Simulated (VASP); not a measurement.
Computed with PBE GGA with D3 dispersion (zero damping), VASP's PBE PAW potentials (set 64) (plane waves; VASP).

A VASP calculation is set up with these files.

**INCAR**
```
LCHARG = .False.
ENCUT = 520   ! plane-wave cut-off (eV)
NELM = 100   ! most electronic steps
ISPIN = 2   ! spin-polarised
EDIFF = 1E-7   ! SCF stop (eV)
PREC = Accurate
LWAVE = .False.
IVDW = 11
LASPH = .True.   ! aspherical one-centre terms
SIGMA = 0.05   ! width (eV)
ISMEAR = 0
ALGO = Normal
MAGMOM = 3.4 -3.4 2*0.0
ICHARG = 11
LORBIT = 11
LMAXMIX = 4
LREAL = .False.   ! projection in real space or not
SYSTEM = FeO
GGA = PE
```

File KPOINTS:
```
k-points along high-symmetry lines
12
Line-mode
Reciprocal
  0.000000   0.000000   0.000000 ! GAMMA
  0.500000   0.500000   0.500000 ! T

  0.500000   0.500000   0.500000 ! T
  0.812500   0.187500   0.500000 ! H_2

  0.500000  -0.187500   0.187500 ! H_0
  0.500000   0.000000  -0.000000 ! L

  0.500000   0.000000  -0.000000 ! L
  0.000000   0.000000   0.000000 ! GAMMA

  0.000000   0.000000   0.000000 ! GAMMA
  0.343750  -0.343750  -0.000000 ! S_0

  0.656250  -0.000000   0.343750 ! S_2
  0.500000   0.000000   0.500000 ! F

  0.500000   0.000000   0.500000 ! F
  0.000000   0.000000   0.000000 ! GAMMA
```

**POSCAR**
```
FeO
1.0
  4.4916106049   2.4824466817   2.4824466817
  2.4824466817   4.4916106049   2.4824466817
  2.4824466817   2.4824466817   4.4916106049
Fe O
2 2
direct
  0.0000000000   0.0000000000   0.0000000000
  0.5000000000   0.5000000000   0.5000000000
  0.2500000000   0.2500000000   0.2500000000
  0.7500000000   0.7500000000   0.7500000000
```

POTCAR, in this order: Fe O (PBE.64 set). Program: vasp_std. Read from the step before: CHGCAR.

What VASP printed:

### OUTCAR
```
 ion  position               nearest neighbor table
   1  0.000  0.000  0.000-   4 2.13   4 2.13   3 2.13   3 2.13   4 2.13   3 2.13
   2  0.500  0.500  0.500-   3 2.13   3 2.13   4 2.13   4 2.13   3 2.13   4 2.13
   3  0.250  0.250  0.250-   1 2.13   1 2.13   2 2.13   2 2.13   1 2.13   2 2.13
   4  0.750  0.750  0.750-   2 2.13   2 2.13   1 2.13   1 2.13   2 2.13   1 2.13
  LATTYP: Found a trigonal (rhomboedric) cell.
 ALAT       =     5.7008463302
 COS(alpha) =     0.8757912836
 Subroutine PRICEL returns following result:
  LATTYP: Found a trigonal (rhomboedric) cell.
 ALAT       =     3.1848519676
 COS(alpha) =     0.6020282539
 Subroutine GETGRP returns: Found 12 space group operations
The static configuration has the point symmetry D_3d.
The dynamic configuration has the point symmetry D_3d.
The overall configuration has the point symmetry D_3d.
 Subroutine INISYM returns: Found 12 space group operations
   k-points           NKPTS =     84   k-points in BZ     NKDIM =     84   number of bands    NBANDS=     18
   number of dos      NEDOS =    301   number of ions     NIONS =      4
   total plane-waves  NPLWV =  74088
   dimension x,y,z NGX =    42 NGY =   42 NGZ =   42
   dimension x,y,z NGXF=    84 NGYF=   84 NGZF=   84
   ions per type =               2   2
   PREC   = accura    normal or accurate (medium, high low for compatibility)
   ISTART =      0    job   : 0-new  1-cont  2-samecut
   ICHARG =     11    charge: 1-file 2-atom 10-const
   ISPIN  =      2    spin polarized calculation?
   LNONCOLLINEAR =      F non collinear calculations
   LSORBIT =      F    spin-orbit coupling
   INIWAV =      1    electr: 0-lowe 1-rand  2-diag
   ENCUT  =  520.0 eV  38.22 Ry    6.18 a.u.  10.60 10.60 10.60*2*pi/ulx,y,z
   NELM   =    100;   NELMIN=  2; NELMDL= -5     # of ELM steps
   EDIFF  = 0.1E-06   stopping-criterion for ELM
   LREAL  =      F    real-space projection
   NLSPLINE    = F    spline interpolate recip. space projectors
   LMAXMIX     =    4 max onsite mixed and CHGCAR
   VOSKOWN=      0    Vosko Wilk Nusair interpolation
   EDIFFG = 0.1E-05   stopping-criterion for IOM
   NSW    =      0    number of steps for IOM
   NBLOCK =      1;   KBLOCK =      1    inner block; outer block
   IBRION =     -1    ionic relax: 0-MD 1-quasi-New 2-CG
   NFREE  =      0    steps in history (QN), initial steepest desc. (CG)
   ISIF   =      2    stress and relaxation
   ISYM   =      2    0-nonsym 1-usesym 2-fastsym
   TEIN   =    0.0    initial temperature
   TEBEG  =    0.0;   TEEND  =   0.0 temperature during run
   SMASS  =  -3.00    Nose mass-parameter (am)
   PSTRESS=    0.0 pullay stress
   NELECT =      28.0000    total number of electrons
   EFERMI =   0.00;   METHOD = LEGACY
   ISMEAR =     0;   SIGMA  =   0.05  broadening in eV -4-tet -1-fermi 0-gaus
   IALGO  =     38    algorithm
   LDIAG  =      T    sub-space diagonalisation (order eigenvalues)
   IMIX   =      4    mixing-type and parameters
     AMIX     =   0.40;   BMIX     =  1.00
     AMIX_MAG =   1.60;   BMIX_MAG =  1.00
     AMIN     =   0.10
   GGA     = PE    functional components
   VOSKOWN =     0    Vosko Wilk Nusair interpolation
   LHFCALC =     F    Hartree Fock is set to
   LHFONE  =     F    Hartree Fock one center treatment
   AEXX    =    0.0000 exact exchange contribution
   IVDW    =    11    specifies the selected vdW correction
   LEPSILON=     F    determine dielectric tensor
   LRPA    =     F    only Hartree local field effects (RPA)
  energy-cutoff  :      520.00
  volume of cell :       38.17
      direct lattice vectors                 reciprocal lattice vectors
     4.491610605  2.482446682  2.482446682     0.367062087 -0.130657381 -0.130657381
     2.482446682  4.491610605  2.482446682    -0.130657381  0.367062087 -0.130657381
     2.482446682  2.482446682  4.491610605    -0.130657381 -0.130657381  0.367062087
 k-point     1 :   0.0000 0.0000 0.0000  plane waves:     999
 k-point     2 :   0.0455 0.0455 0.0455  plane waves:     999
 k-point     3 :   0.0909 0.0909 0.0909  plane waves:    1011
 k-point     4 :   0.1364 0.1364 0.1364  plane waves:    1011
...
```

### OSZICAR
```
       N       E                     dE             d eps       ncg     rms          rms(c)
DAV:   1     0.220046210414E+03    0.22005E+03   -0.14003E+04  6152   0.190E+03
DAV:   2     0.889588387589E+00   -0.21916E+03   -0.21226E+03  6138   0.391E+02
DAV:   3    -0.273027550420E+02   -0.28192E+02   -0.26201E+02  8382   0.141E+02
DAV:   4    -0.287217113763E+02   -0.14190E+01   -0.13940E+01  7030   0.330E+01
DAV:   5    -0.287630606170E+02   -0.41349E-01   -0.41270E-01  7722   0.498E+00
DAV:   6    -0.287641808620E+02   -0.11202E-02   -0.11198E-02  7634   0.756E-01
DAV:   7    -0.287642094904E+02   -0.28628E-04   -0.28626E-04  8136   0.991E-02
DAV:   8    -0.287642102102E+02   -0.71980E-06   -0.71948E-06  6842   0.128E-02
DAV:   9    -0.287642102420E+02   -0.31834E-07   -0.32021E-07  4340   0.212E-03
   1 F= -.29389204E+02 E0= -.29385564E+02  d E =-.728086E-02  mag=     0.0000
```

File OUTCAR:
```



 magnetization (x)

# of ion       s       p       d       tot
------------------------------------------
    1        0.009  -0.006   3.366   3.368
    2       -0.009   0.006  -3.366  -3.368
    3        0.000   0.000   0.000   0.000
    4        0.000   0.000   0.000   0.000
--------------------------------------------------
tot          0.000   0.000   0.000   0.000
```
(Selected blocks of OUTCAR.)

### OUTCAR
```
 val. band max:        6.4385535922   @ k =   0.6705   0.3295   0.5000

 cond. band min:       6.4429921214   @ k =   0.6278   0.0000   0.3722



 spin component 1

 k-point     1 :       0.0000    0.0000    0.0000
  band No.  band energies     occupation
      1     -14.1906      1.00000
      2     -13.2448      1.00000
      3      -2.4364      1.00000
      4       1.0940      1.00000
      5       1.0940      1.00000
      6       2.1575      1.00000
      7       2.9075      1.00000
      8       3.3063      1.00000
      9       3.3063      1.00000
     10       3.4187      1.00000
     11       3.4187      1.00000
     12       4.4254      1.00000
     13       4.4254      1.00000
     14       5.9020      1.00000
     15       6.5321      0.00584
     16       6.5322      0.00582
     17       7.6546      0.00000
     18       8.3197      0.00000

 k-point     2 :       0.0455    0.0455    0.0455
  band No.  band energies     occupation
      1     -14.1864      1.00000
      2     -13.2504      1.00000
      3      -2.4206      1.00000
      4       1.0984      1.00000
      5       1.0984      1.00000
      6       2.0838      1.00000
      7       2.9516      1.00000
      8       3.2995      1.00000
      9       3.2995      1.00000
     10       3.3973      1.00000
     11       3.3973      1.00000
     12       4.4548      1.00000
     13       4.4548      1.00000
     14       5.9107      1.00000
     15       6.5312      0.00628
     16       6.5313      0.00626
     17       7.6766      0.00000
     18       8.3141      0.00000

 k-point     3 :       0.0909    0.0909    0.0909
  band No.  band energies     occupation
      1     -14.1737      1.00000
      2     -13.2671      1.00000
      3      -2.3734      1.00000
      4       1.1114      1.00000
      5       1.1114      1.00000
      6       1.9006      1.00000
      7       3.0477      1.00000
      8       3.2616      1.00000
...
```

The density is held fixed in this step, so its total energy and stress have no physical meaning.

The compound is FeO in the rock salt, AFM-II order structure. It was relaxed first, which changed the volume by -6 %.
